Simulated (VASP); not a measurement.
A cell of AgAs (relaxed from the CsCl structure, space group Pm-3m) near equilibrium:

```xyz
2
Lattice="3.3387 0.0000 0.0000 0.0000 3.3387 0.0000 0.0000 0.0000 3.3387" Properties=species:S:1:pos:R:3 pbc="T T T"
Ag     0.0000     0.0000     0.0000
As     1.6694     1.6694     1.6694
```

Calculation: r2SCAN meta-GGA, VASP's PBE PAW potentials (set 64) (plane waves; VASP).

```
run               ΔE (meV/atom)    σxx    σyy    σzz  largest shear component, with its sign (GPa)  largest force (eV/Å)
----------------  -------------  -----  -----  -----  --------------------------------------------  --------------------
as it is                    0.0   0.26   0.26   0.26                                          0.00                 0.000
after one change           15.6  -4.31  -5.06  -4.31                                          0.00                 0.000
```
Stress is in GPa, positive when the cell is compressed.

Which change was made?
A. atom 2 (As) moved by -0.150 Å along z
B. uniaxial strain of -0.5 % along z
C. biaxial strain of +2.0 % in the xy plane
D. biaxial strain of +3.0 % in the xz plane

D, biaxial strain of +3.0 % in the xz plane

The structure was generated: AgAs was put into the CsCl type (Pm-3m), which need not be its known phase.
